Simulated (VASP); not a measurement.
An input for the unnamed code (written as the equivalent of a VASP run, and not itself run):

Unnamed-code input:
```yaml
crystal:
  lattice:
    - [2.3136619, -4.0073801, 0.0000000]
    - [2.3136619, 4.0073801, 0.0000000]
    - [0.0000000, 0.0000000, 7.2445347]
  atoms:
    - { symbol: Pb, position: [0.0000000, 0.0000000, 0.0000000] }
    - { symbol: I, position: [0.3333330, 0.6666670, 0.2572129] }
    - { symbol: I, position: [0.6666670, 0.3333330, 0.7427871] }
kpoints:
  mp_grid: { grid: [5, 5, 3] }
hamiltonian:
  xc: r2scan
  pseudopotentials: { kind: paw }
scf:
  occupations: { method: gaussian, width: 0.05 }
  max_iter: 100
relax:
  max_steps: 60
  f_tol: 0.02
  cell: {}
output: { forces: true, stress: true, eigenvalues: true }
```

**Question.** Translate this input to VASP (INCAR, KPOINTS, POSCAR, choice of POTCAR).

**Answer.** This is not unique; one that fits is 
INCAR:
```
SYSTEM = PbI2
PREC = Accurate
ENCUT = 400
EDIFF = 1E-6
NELM = 100
ALGO = Normal
LREAL = .FALSE.
LASPH = .TRUE.
ISMEAR = 0
SIGMA = 0.05
METAGGA = R2SCAN
LMIXTAU = .TRUE.
LMAXMIX = 4
LWAVE = .FALSE.
LCHARG = .FALSE.
IBRION = 2
ISIF = 3
NSW = 60
EDIFFG = -0.02
```

File POSCAR:
```
PbI2
1
    2.3136618910    -4.0073801124     0.0000000000
    2.3136618910     4.0073801124     0.0000000000
   -0.0000000000     0.0000000000     7.2445347103
Pb I
1 2
Direct
  0.0000000000   0.0000000000   0.0000000000
  0.3333330000   0.6666670000   0.2572128684
  0.6666670000   0.3333330000   0.7427871316
```

**KPOINTS**
```
Automatic mesh
0
Gamma
5 5 3
0 0 0
```

POTCAR, in this order: Pb_d I (PBE.64 set). Program: vasp_std.

The two are equivalent in intent, not identical: each code has its own PAW files, so the cut-off isn't converted (ENCUT is set for VASP's; basis.ecutwfc is left out, and the unnamed code then takes the one that its files recommend); the unnamed code stops its SCF on the density residual and VASP on the energy change (EDIFF).

The compound is PbI2 in the 1T layered structure. It was relaxed first, which changed the volume by +7 %. The start is the result of an earlier pass.
